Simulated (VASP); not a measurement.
# LiTi in VASP: a series of runs

Runs on LiTi. Level: PBE. Tasks: single point, relaxation of cell and atoms.

All numbers are computed with VASP 6.6.1; they aren't measurements. Logs are shortened: lines on timing, memory, paths and dates and some standing lists are left out, and cuts for length are marked.

### 1 The cell of the first run

The typed cell holds 2 atoms: a = 3.174 Å, b = 3.174 Å, c = 3.174 Å, α = 90.00°, β = 90.00°, γ = 90.00°.

### 2 Single point, PBE

Input file INCAR:

```
SYSTEM = LiTi
PREC = Accurate
ENCUT = 520
EDIFF = 1E-6
ISMEAR = -1
SIGMA = 0.05
LREAL = .False.
LASPH = .True.
NELM = 80
ALGO = Normal
ISIF = 2
LWAVE = .False.
LCHARG = .False.
GGA = PE
NBANDS = 14
```

Input file KPOINTS:

```
Automatic mesh
0
Gamma
  9 9 9
  0 0 0
```

Input file POSCAR:

```
LiTi
1.0
    2.2444053414      1.2958080279      1.8327656845
   -2.2444053414      1.2958080279      1.8327656845
    0.0000000000     -2.5916160562      1.8327656842
Ti Li
1 1
Direct
    0.0000000000      0.0000000000      0.0000000000
    0.5000000000      0.5000000000      0.5000000000
```

Potentials or basis: VASP PAW PBE potentials, release 64 (Ti_sv, Li_sv).

Run with:

```
$ cat potpaw_PBE.64/Ti_sv/POTCAR potpaw_PBE.64/Li_sv/POTCAR > POTCAR
$ mpirun -np 1 vasp_std > vasp.out
```

OUTCAR:

```text
SYSTEM = LiTi
   PREC = Accurate
   ENCUT = 520
   EDIFF = 1E-6
   ISMEAR = -1
   LREAL = .False.
   LASPH = .True.
   NELM = 80
   ISIF = 2
   GGA = PE

 ion  position               nearest neighbor table
   1  0.000  0.000  0.000-   2 2.75   2 2.75   2 2.75   2 2.75   2 2.75   2 2.75   2 2.75   2 2.75

   2  0.500  0.500  0.500-   1 2.75   1 2.75   1 2.75   1 2.75   1 2.75   1 2.75   1 2.75   1 2.75

  LATTYP: Found a trigonal (rhomboedric) cell.
 ALAT       =     3.1741934150
 COS(alpha) =     0.0000787219

  Lattice vectors:

 A1 = (   2.2444053414,   1.2958080279,   1.8327656845)
 A2 = (  -2.2444053414,   1.2958080279,   1.8327656845)
 A3 = (   0.0000000000,  -2.5916160562,   1.8327656842)

Analysis of symmetry for initial positions (statically):
=====================================================================
 Subroutine PRICEL returns:
 Original cell was already a primitive cell.

 Routine SETGRP: Setting up the symmetry group for a
 trigonal (rhombohedral) supercell.

 Subroutine GETGRP returns: Found 12 space group operations
 (whereof 12 operations were pure point group operations)
 out of a pool of 12 trial point group operations.

The static configuration has the point symmetry D_3d.

Analysis of symmetry for dynamics (positions and initial velocities):
=====================================================================
 Subroutine PRICEL returns:
 Original cell was already a primitive cell.

 Routine SETGRP: Setting up the symmetry group for a
 trigonal (rhombohedral) supercell.

 Subroutine GETGRP returns: Found 12 space group operations
 (whereof 12 operations were pure point group operations)
 out of a pool of 12 trial point group operations.

The dynamic configuration has the point symmetry D_3d.

 Subroutine INISYM returns: Found 12 space group operations
 (whereof 12 operations are pure point group operations),
 and found     1 'primitive' translations

----------------------------------------------------------------------------------------

                                     Primitive cell

  volume of cell :      31.9816

  direct lattice vectors                    reciprocal lattice vectors
     2.244405341  1.295808028  1.832765684     0.222776158  0.128619875  0.181874495
    -2.244405341  1.295808028  1.832765684    -0.222776158  0.128619875  0.181874495
     0.000000000 -2.591616056  1.832765684     0.000000000 -0.257239750  0.181874495

  length of vectors
     3.174193415  3.174193415  3.174193415     0.315040666  0.315040666  0.315040666

  position of ions in fractional coordinates (direct lattice)
     0.000000000  0.000000000  0.000000000
     0.500000000  0.500000000  0.500000000

  ion indices of the primitive-cell ions
   primitive index   ion index
                 1           1
                 2           2

----------------------------------------------------------------------------------------

 KPOINTS: Automatic mesh

Automatic generation of k-mesh.
 Grid dimensions read from file:
 generate k-points for:    9    9    9

 Generating k-lattice:

  Cartesian coordinates                     Fractional coordinates (reciprocal lattice)
     0.024752906  0.014291097  0.020208277     0.111111111  0.000000000  0.000000000
    -0.024752906  0.014291097  0.020208277     0.000000000  0.111111111  0.000000000
     0.000000000 -0.028582194  0.020208277     0.000000000  0.000000000  0.111111111

  Length of vectors
     0.035004518  0.035004518  0.035004518

  Shift w.r.t. Gamma in fractional coordinates (k-lattice)
     0.000000000  0.000000000  0.000000000

 Subroutine IBZKPT returns following result:
 ===========================================

 Found     85 irreducible k-points:

 Following reciprocal coordinates:
            Coordinates               Weight
  0.000000  0.000000  0.000000      1.000000
  0.111111 -0.000000  0.000000      6.000000
  0.222222  0.000000  0.000000      6.000000
  0.333333 -0.000000  0.000000      6.000000
  0.444444  0.000000  0.000000      6.000000
  0.111111  0.111111  0.000000      6.000000
[... 16 lines left out ...]
 -0.333333  0.333333  0.000000      6.000000
  0.444444  0.444444  0.000000      6.000000
 [... further k-points ...]
   k-points           NKPTS =     85   k-points in BZ     NKDIM =     85   number of bands    NBANDS=     14
   number of dos      NEDOS =    301   number of ions     NIONS =      2
   total plane-waves  NPLWV =  13824
   dimension x,y,z NGX =    24 NGY =   24 NGZ =   24
   dimension x,y,z NGXF=    48 NGYF=   48 NGZF=   48
   ions per type =               1   1
   NGX,Y,Z   is equivalent  to a cutoff of  12.57, 12.57, 12.57 a.u.
   NGXF,Y,Z  is equivalent  to a cutoff of  25.14, 25.14, 25.14 a.u.
 SYSTEM =  LiTi
   PREC   = accura    normal or accurate (medium, high low for compatibility)
   ISTART =      0    job   : 0-new  1-cont  2-samecut
   ICHARG =      2    charge: 1-file 2-atom 10-const
   ISPIN  =      1    spin polarized calculation?
   LNONCOLLINEAR =      F non collinear calculations
   LSORBIT =      F    spin-orbit coupling
   LASPH  =      T    aspherical Exc in radial PAW
   ENCUT  =  520.0 eV  38.22 Ry    6.18 a.u.   5.90  5.90  5.90*2*pi/ulx,y,z
   NELM   =     80;   NELMIN=  2; NELMDL= -5     # of ELM steps
   EDIFF  = 0.1E-05   stopping-criterion for ELM
   LREAL  =      F    real-space projection
   EDIFFG = 0.1E-04   stopping-criterion for IOM
   NSW    =      0    number of steps for IOM
   IBRION =     -1    ionic relax: 0-MD 1-quasi-New 2-CG
   NFREE  =      0    steps in history (QN), initial steepest desc. (CG)
   ISIF   =      2    stress and relaxation
   ISYM   =      2    0-nonsym 1-usesym 2-fastsym
   POTIM  = 0.5000    time-step for ionic-motion
   TEBEG  =    0.0;   TEEND  =   0.0 temperature during run
   PSTRESS=    0.0 pullay stress
   NELECT =      15.0000    total number of electrons
   NUPDOWN=      -1.0000    fix difference up-down
   EMIN   =  10.00;   EMAX   =-10.00  energy-range for DOS
   EFERMI =   0.00;   METHOD = LEGACY
   ISMEAR =    -1;   SIGMA  =   0.05  broadening in eV -4-tet -1-fermi 0-gaus
   EFERMI_NEDOS =   21; number of points for ismear=-14 and -15
   IALGO  =     38    algorithm
   IMIX   =      4    mixing-type and parameters
     AMIX     =   0.40;   BMIX     =  1.00
     AMIX_MAG =   1.60;   BMIX_MAG =  1.00
  volume/ion in A,a.u.               =      15.99       107.91
  Fermi-wavevector in a.u.,A,eV,Ry     =   1.271955  2.403647 22.012463  1.617870
  Thomas-Fermi vector in A             =   2.404860
   LORBIT       =      0    0 simple, 1 ext, 2 COOP (PROOUT), +10 PAW based schemes
   GGA     = PE    functional components
   LHFCALC =     F    Hartree Fock is set to
   AEXX    =    0.0000 exact exchange contribution
   IVDW    =     0    specifies the selected vdW correction
   LEPSILON=     F    determine dielectric tensor
   LRPA    =     F    only Hartree local field effects (RPA)
 non-spin polarized calculation
  energy-cutoff  :      520.00
  volume of cell :       31.98
 maximum number of plane-waves:       882
   NGX = 11   NGY = 11   NGZ = 11

 number of electron      14.9999985 magnetization

 Free energy of the ion-electron system (eV)
  ---------------------------------------------------
  ext. energy  EPLUGINS =         0.00000000
  ---------------------------------------------------
  free energy    TOTEN  =        -8.74665401 eV

  energy without entropy =       -8.72505568  energy(sigma->0) =       -8.73585484

 E-fermi :   4.9049     XC(G=0):  -9.9665

 val. band max:        4.8625579288   @ k =   0.3333   0.1111   0.1111
 cond. band min:       4.9317082097   @ k =  -0.2222   0.3333   0.2222
 fundamental gap:      0.0691502809
 Fermi energy:         4.9048989186

 k-point     1 :       0.0000    0.0000    0.0000
  band No.  band energies     occupation
      1     -52.0024      2.00000
      2     -39.6702      2.00000
      3     -28.1604      2.00000
      4     -28.1604      2.00000
      5     -28.1604      2.00000
      6       0.0343      2.00000
      7       4.3927      1.99993
      8       4.3927      1.99993
      9       7.1263      0.00000
     10       7.1263      0.00000
     11       7.1265      0.00000
     12      12.3934      0.00000
     13      12.3934      0.00000
     14      12.3937      0.00000

 k-point     2 :       0.1111   -0.0000    0.0000
  band No.  band energies     occupation
      1     -52.0008      2.00000
      2     -39.6699      2.00000
      3     -28.1781      2.00000
      4     -28.1589      2.00000
      5     -28.1589      2.00000
      6       0.2041      2.00000
      7       4.4295      1.99985
      8       4.4438      1.99980
      9       6.9553      0.00000
     10       6.9555      0.00000
     11       7.1379      0.00000
     12      11.5891      0.00000
     13      12.7417      0.00000
     14      12.7419      0.00000

 k-point     3 :       0.2222    0.0000    0.0000
  band No.  band energies     occupation
      1     -51.9967      2.00000
      2     -39.6688      2.00000
      3     -28.2226      2.00000
      4     -28.1550      2.00000
      5     -28.1550      2.00000
      6       0.6782      2.00000
      7       4.4923      1.99948
      8       4.5777      1.99713
      9       6.5787      0.00000
     10       6.5789      0.00000
     11       7.1671      0.00000
     12      10.1770      0.00000
     13      13.6603      0.00000
     14      13.6604      0.00000

 k-point     4 :       0.3333   -0.0000    0.0000
  band No.  band energies     occupation
      1     -51.9919      2.00000
      2     -39.6676      2.00000
      3     -28.2728      2.00000
      4     -28.1505      2.00000
      5     -28.1505      2.00000
      6       1.3383      2.00000
      7       4.4515      1.99977
      8       4.7384      1.93095
      9       6.2168      0.00000
     10       6.2170      0.00000
     11       7.2007      0.00000
     12       9.0118      0.00000
     13      14.9499      0.00000
     14      14.9500      0.00000

 k-point     5 :       0.4444    0.0000    0.0000
  band No.  band energies     occupation
      1     -51.9888      2.00000
      2     -39.6668      2.00000
      3     -28.3053      2.00000
      4     -28.1476      2.00000
      5     -28.1476      2.00000
      6       1.9148      2.00000
      7       4.2616      1.99999
      8       4.8488      1.50896
      9       6.0068      0.00000
     10       6.0071      0.00000
     11       7.2228      0.00000
[... 276 lines left out ...]
 k-point    22 :      -0.4444    0.3333   -0.0000
  band No.  band energies     occupation
      1     -51.9787      2.00000
      2     -39.6625      2.00000
      3     -28.2945      2.00000
      4     -28.2590      2.00000
      5     -28.1381      2.00000
      6       3.4540      2.00000
      7       4.0492      2.00000
      8       5.4244      0.00006
      9       5.7735      0.00000
     10       6.2755      0.00000
     11       6.5417      0.00000
     12       8.2046      0.00000
     13      12.2224      0.00000
     14      13.7709      0.00000

 k-point    23 :      -0.3333    0.3333    0.0000
  band No.  band energies     occupation
      1     -51.9817      2.00000
      2     -39.6636      2.00000
      3     -28.2625      2.00000
      4     -28.2617      2.00000
      5     -28.1409      2.00000
      6       2.7459      2.00000
      7       4.4178      1.99988
      8       5.1740      0.00916
      9       5.7136      0.00000
     10       6.3898      0.00000
     11       6.5384      0.00000
     12       8.7439      0.00000
     13      12.2086      0.00000
     14      14.6002      0.00000

 k-point    24 :       0.4444    0.4444    0.0000
  band No.  band energies     occupation
      1     -51.9757      2.00000
      2     -39.6613      2.00000
      3     -28.2914      2.00000
      4     -28.2912      2.00000
      5     -28.1353      2.00000
      6       3.7509      2.00000
      7       4.3815      1.99994
      8       5.6052      0.00000
      9       5.7303      0.00000
     10       6.3523      0.00000
     11       6.3741      0.00000
     12       7.9021      0.00000
     13      11.3144      0.00000
     14      13.5151      0.00000

 [... further k-points ...]

------------------------ aborting loop because EDIFF is reached ----------------------------------------

  FORCE on cell =-STRESS in cart. coord.  units (eV):
  Direction    XX          YY          ZZ          XY          YZ          ZX
  --------------------------------------------------------------------------------------
  -------------------------------------------------------------------------------------
  Total       -0.0199204     -0.0199204     -0.0224204      0.0000000      0.0000000      0.0000000
  in kB       -0.9979477     -0.9979477     -1.1231905      0.0000000      0.0000000      0.0000000
  external PRESSURE =      -1.0396953 kB  Pullay stress =       0.0000000 kB

 VOLUME and BASIS-vectors are now :
 -----------------------------------------------------------------------------
  energy-cutoff  :      520.00
  volume of cell :       31.98
      direct lattice vectors                 reciprocal lattice vectors
     2.244405341  1.295808028  1.832765684     0.222776158  0.128619875  0.181874495
    -2.244405341  1.295808028  1.832765684    -0.222776158  0.128619875  0.181874495
     0.000000000 -2.591616056  1.832765684     0.000000000 -0.257239750  0.181874495

 POSITION                                       TOTAL-FORCE (eV/Angst)
 -----------------------------------------------------------------------------------
      0.00000      0.00000      0.00000        -0.000000     -0.000000      0.000000
      0.00000     -0.00000      2.74915         0.000000      0.000000     -0.000000
 -----------------------------------------------------------------------------------
    total drift:                               -0.000000      0.000000      0.000000

  FREE ENERGIE OF THE ION-ELECTRON SYSTEM (eV)
  ---------------------------------------------------
  free  energy   TOTEN  =        -8.7466540053 eV

  energy  without entropy=       -8.7250556844  energy(sigma->0) =       -8.73585484
```

Run time: 15 s. Hardware: 1 thread of Intel Xeon Platinum 8488C (Sapphire Rapids), shared host; peak memory 0.16 GiB.

What came out:

| Quantity | Value |
| --- | --- |
| Free energy | -8.7467 eV |
| Band gap on the k mesh | zero (an odd number of electrons rules out a gap without spin polarisation) |

Levels at points of the mesh, in eV from the Fermi level:
```tsv
k point	band 5	band 6	band 7	band 8	band 9	band 10	band 11	band 12
(0.00, 0.00, 0.00)	-33.07	-4.87	-0.51	-0.51	2.22	2.22	2.22	7.49
```

Caveat: the cutoff is under 1.25 times the usual one of these potentials, so pressure, stress and relaxed cells hold a basis-set (Pulay) error.

### 3 Relaxation of cell and atoms, PBE

This run uses another cell than the first one, of 14.78 Å³/atom.

Input file INCAR:

```
ALGO = Normal ; EDIFF = 1E-6
EDIFFG = -0.015 ; ENCUT = 600
GGA = PE ; IBRION = 2
ISIF = 3 ; ISMEAR = -1
LASPH = True ; LCHARG = False
LREAL = False ; LWAVE = False
NELM = 60 ; NSW = 90
PREC = Accurate ; SIGMA = 0.05
```

Input file KPOINTS:

```
k-points
0
Gamma
  9 9 9
```

Input file POSCAR:

```
LiTi
1.0
    2.1785000000      1.2577575610      1.7976666670
   -2.1785000000      1.2577575610      1.7976666670
    0.0000000000     -2.5155151230      1.7976666670
Ti Li
1 1
Direct
    0.0000000000      0.0000000000      0.0000000000
    0.5000000000      0.5000000000      0.5000000000
```

Potentials or basis: VASP PAW PBE potentials, release 64 (Ti_sv, Li_sv).

Run with:

```
$ cat potpaw_PBE.64/Ti_sv/POTCAR potpaw_PBE.64/Li_sv/POTCAR > POTCAR
$ mpirun -np 1 vasp_std > vasp.out
```

It took 1.8 min on 1 thread of Intel Xeon Platinum 8488C (Sapphire Rapids), shared host; peak memory 0.18 GiB.

It converged, with:

| Property | Result |
| --- | --- |
| Free energy | -8.7450 eV |
| Relaxed volume | 15.96 Å³/atom |
| Relaxed cell | a = 3.172 Å, b = 3.172 Å, c = 3.172 Å, α = 89.92°, β = 89.92°, γ = 89.92° |
| Space group after relaxing (to 0.1 Å) | Pm-3m (No. 221) |
| Energy gained by relaxing | 18.1 meV/atom |
| Ionic steps | 5 |
| Pressure after relaxing | 0.0 GPa |
| Band gap on the k mesh | zero (an odd number of electrons rules out a gap without spin polarisation) |

Stress tensor (GPa, compression positive):
```
 0.11  0.00  0.00
 0.00  0.11  0.00
 0.00  0.00 -0.13
```

The path:
```
step  energy change (eV)  largest force (eV/Å)  pressure (GPa)  volume (Å³)
   1              0.0000                0.0000            5.06        29.55
   2             -0.0353                0.0000            0.62        31.60
   3             -0.0360                0.0000           -0.06        31.97
   4             -0.0360                0.0000            0.02        31.92
   5             -0.0361                0.0000            0.03        31.91
```

Final structure:
```yaml
crystal:
  lattice:
    - [2.24129, 1.29401, 1.83397]
    - [-2.24129, 1.29401, 1.83397]
    - [0.00000, -2.58802, 1.83397]
  atoms:
    - { symbol: Ti, position: [0.00000, 0.00000, 0.00000] }
    - { symbol: Li, position: [0.50000, 0.50000, 0.50000] }
```

Levels at points of the mesh, in eV from the Fermi level:
```tsv
k point	band 4	band 5	band 6	band 7	band 8	band 9	band 10	band 11
(0.00, 0.00, 0.00)	-33.06	-33.06	-4.87	-0.51	-0.51	2.23	2.23	2.23
```

Caveat: the cutoff is under 1.25 times the usual one of these potentials, so pressure, stress and relaxed cells hold a basis-set (Pulay) error.
